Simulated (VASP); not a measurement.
Calculation: PBE GGA with D3 dispersion (zero damping), VASP's PBE PAW potentials (set 64) (plane waves; VASP 6.6.1).

A VASP calculation is set up with these files.

**POSCAR**
```
EuO
1
    0.0000000000     2.4655815010     2.4655815010
    2.4655815010     0.0000000000     2.4655815010
    2.4655815010     2.4655815010     0.0000000000
Eu O
1 1
Direct
  0.0000000000   0.0000000000   0.0000000000
  0.5000000000   0.5000000000   0.5000000000
```

### INCAR
```
ISIF  =  2
IVDW  =  11
LASPH  =  .TRUE.
GGA  =  PE
ALGO  =  Normal
NEDOS  =  601   ! DOS grid
NELM  =  100
LMAXMIX  =  6   ! l cut-off of mixed one-centre charges
PREC  =  Accurate
LWAVE  =  .FALSE.
ENCUT  =  520
ISMEAR  =  -5   ! tetrahedra, Bloechl
LORBIT  =  11   ! lm-projected
SYSTEM  =  EuO
EDIFF  =  1E-7   ! SCF stop (eV)
LCHARG  =  .TRUE.
LREAL  =  .FALSE.
```

### KPOINTS
```
Automatic
0
Gamma
10 10 10
0 0 0
```

POTCAR, in this order: Eu_2 O (PBE.64 set). Program: vasp_std.

The run wrote:

**OSZICAR**
```
       N       E                     dE             d eps       ncg     rms          rms(c)
DAV:   1     0.912381445235E+02    0.91238E+02   -0.62295E+03  1106   0.121E+03
DAV:   2    -0.718951656104E+01   -0.98428E+02   -0.92989E+02  1549   0.329E+02
DAV:   3    -0.150447919301E+02   -0.78553E+01   -0.77647E+01  1641   0.958E+01
DAV:   4    -0.151500482053E+02   -0.10526E+00   -0.10509E+00  1678   0.974E+00
DAV:   5    -0.151507735663E+02   -0.72536E-03   -0.72505E-03  1553   0.622E-01    0.175E+01
DAV:   6    -0.132840668094E+02    0.18667E+01   -0.12869E+01  1651   0.304E+01    0.176E+01
DAV:   7    -0.132003914525E+02    0.83675E-01   -0.50089E-01  1578   0.690E+00    0.105E+01
DAV:   8    -0.132118211002E+02   -0.11430E-01   -0.77325E-02  1611   0.373E+00    0.478E-01
DAV:   9    -0.132117090824E+02    0.11202E-03   -0.26459E-03  1303   0.490E-01    0.129E-01
DAV:  10    -0.132120862243E+02   -0.37714E-03   -0.61606E-04  1497   0.278E-01    0.699E-02
DAV:  11    -0.132120944425E+02   -0.82182E-05   -0.23648E-05  1637   0.621E-02    0.212E-02
DAV:  12    -0.132120976581E+02   -0.32156E-05   -0.68114E-06  1148   0.251E-02    0.133E-03
DAV:  13    -0.132120977871E+02   -0.12898E-06   -0.22818E-07  1491   0.489E-03    0.128E-03
DAV:  14    -0.132120978613E+02   -0.74239E-07   -0.32522E-08   664   0.172E-03
   1 F= -.13688776E+02 E0= -.13688776E+02  d E =0.000000E+00
```

### OUTCAR
```
------------------------ aborting loop because EDIFF is reached ----------------------------------------
 Edisp (eV)   -0.47668
  FORCE on cell =-STRESS in cart. coord.  units (eV):
  Direction    XX          YY          ZZ          XY          YZ          ZX
  --------------------------------------------------------------------------------------
  Total       0.00425     0.00425     0.00425     0.00000     0.00000     0.00000
  in kB       0.22718     0.22718     0.22718     0.00000     0.00000     0.00000
  external pressure =        0.23 kB  Pullay stress =        0.00 kB
  volume of cell :       29.98
      direct lattice vectors                 reciprocal lattice vectors
     0.000000000  2.465581501  2.465581501    -0.202791917  0.202791917  0.202791917
     2.465581501  0.000000000  2.465581501     0.202791917 -0.202791917  0.202791917
     2.465581501  2.465581501  0.000000000     0.202791917  0.202791917 -0.202791917
  FREE ENERGIE OF THE ION-ELECTRON SYSTEM (eV)
  ---------------------------------------------------
  free  energy   TOTEN  =       -13.6887760753 eV

  energy  without entropy=      -13.6887760753  energy(sigma->0) =      -13.68877608

 total charge

# of ion       s       p       d       tot
------------------------------------------
    1        0.348   6.958   1.008   8.314
    2        1.558   3.457   0.000   5.015
--------------------------------------------------
tot          1.906  10.415   1.008  13.329
```
(Selected blocks of OUTCAR.)

OUTCAR:
```
 val. band max:        1.7179097302   @ k =   0.5000   0.5000   0.0000

 cond. band min:       4.3618597374   @ k =   0.5000   0.5000   0.0000


 Fermi energy:         1.7471287410

 k-point     1 :       0.0000    0.0000    0.0000
  band No.  band energies     occupation
      1     -13.7574      2.00000
      2     -12.5425      2.00000
      3     -12.5425      2.00000
      4     -12.5425      2.00000
      5       1.6274      2.00000
      6       1.6274      2.00000
      7       1.6274      2.00000
      8       6.3701      0.00000
      9       7.7460      0.00000
     10       7.7460      0.00000
     11       7.7460      0.00000

 k-point     2 :       0.1000    0.0000    0.0000
  band No.  band energies     occupation
      1     -14.1545      2.00000
      2     -12.5546      2.00000
      3     -12.5546      2.00000
      4     -12.1903      2.00000
      5       1.2683      2.00000
      6       1.4410      2.00000
      7       1.4410      2.00000
      8       6.9105      0.00000
      9       7.6472      0.00000
     10       7.9859      0.00000
     11       7.9859      0.00000

 k-point     3 :       0.2000    0.0000    0.0000
  band No.  band energies     occupation
      1     -14.8161      2.00000
      2     -12.5858      2.00000
      3     -12.5858      2.00000
      4     -11.6472      2.00000
      5       0.5090      2.00000
      6       1.0024      2.00000
      7       1.0024      2.00000
      8       7.5897      0.00000
      9       8.2050      0.00000
     10       8.6667      0.00000
     11       8.6667      0.00000

 k-point     4 :       0.3000    0.0000    0.0000
  band No.  band energies     occupation
      1     -15.4011      2.00000
      2     -12.6235      2.00000
      3     -12.6235      2.00000
      4     -11.2076      2.00000
      5      -0.2455      2.00000
      6       0.5324      2.00000
      7       0.5324      2.00000
      8       7.8407      0.00000
      9       9.6517      0.00000
...
```

The 4f electrons are frozen in the core of the lanthanide potential, so 4f levels, which can set the real gap, and their magnetism are missing.

The compound is EuO in the rock salt structure. It was relaxed first, which changed the volume by -12 %.
